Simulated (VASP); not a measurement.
VASP runs on Bi₂Te₃ (space group R-3m) share one base input (PBE GGA, plane waves, VASP's PBE PAW potentials (set 64)) and change the settings named in each case.

### POSCAR
```
Bi2Te3
21.9822740
  0.1027239493   0.0593076949   0.5000000000
 -0.1027239493   0.0593076949   0.5000000000
  0.0000000000  -0.1186154353   0.5000000000
Bi Te
2 3
direct
  0.6031700000   0.6031700000   0.6031700000
  0.3968300000   0.3968300000   0.3968300000
  0.7831930000   0.7831930000   0.7831930000
  0.2168070000   0.2168070000   0.2168070000
  0.0000000000   0.0000000000   0.0000000000
```

INCAR:
```
ENCUT=300
LCHARG=.False.
LMAXMIX=4   # l cut-off of mixed one-centre charges
GGA=PE   # PBE
LREAL=.False.
LWAVE=.False.
ISMEAR=-1   # Fermi-Dirac
ISIF=2   # forces and stress, cell fixed
ALGO=Normal
NELM=100
SIGMA=0.02
LASPH=.True.
EDIFF=1E-6   # SCF stop (eV)
SYSTEM=Bi2Te3
PREC=Accurate
```

File KPOINTS:
```
Automatic mesh
0
Gamma
4 4 4
0 0 0
```

POTCAR, in this order: Bi_d Te (PBE.64 set). Program: vasp_std.

| change | E(σ→0) (eV/atom) | pressure (GPa) | largest force (eV/Å) | gap on the mesh (eV) | −TS (eV) |
|---|---|---|---|---|---|
| base run | -3.6675 | -2.20 | 0.322 | 0.59 | 0.0000 |
| GGA removed, POTCAR Bi_d Te (LDA.64 set) | -4.2302 | -5.05 | 0.524 | 0.49 | 0.0000 |
| GGA_COMPAT = .FALSE., LNONCOLLINEAR = .TRUE., LSORBIT = .TRUE., MAGMOM = 0.0 0.0 0.0 0.0 0.0 0.0 0.0 0.0 0.0 0.0 0.0 0.0 0.0 0.0 0.0, program vasp_ncl | -4.0042 | -1.77 | 0.191 | 0.11 | -0.0010 |
| KPOINTS 7×7×7 Γ-centred mesh | … | … | … | … | … |

### Question
What belongs in the gaps?

### Answer

- KPOINTS 7×7×7 Γ-centred mesh, E(σ→0) (eV/atom): -3.6671
- KPOINTS 7×7×7 Γ-centred mesh, pressure (GPa): -2.12
- KPOINTS 7×7×7 Γ-centred mesh, largest force (eV/Å): 0.305
- KPOINTS 7×7×7 Γ-centred mesh, gap on the mesh (eV): 0.59
- KPOINTS 7×7×7 Γ-centred mesh, −TS (eV): 0.0000

Energies of different potentials or functionals have different zeros. At this cut-off the stress carries a Pulay error, which pulls relaxed volumes low. Unless said otherwise, spin-orbit coupling is left out, though it shifts the bands of the heavy elements here.

The structure comes from a computed database's Bi2Te3 entry; how it stands against other phases isn't given here. The cell was not relaxed at this level, forces remain on its atoms, and it may have been scaled.
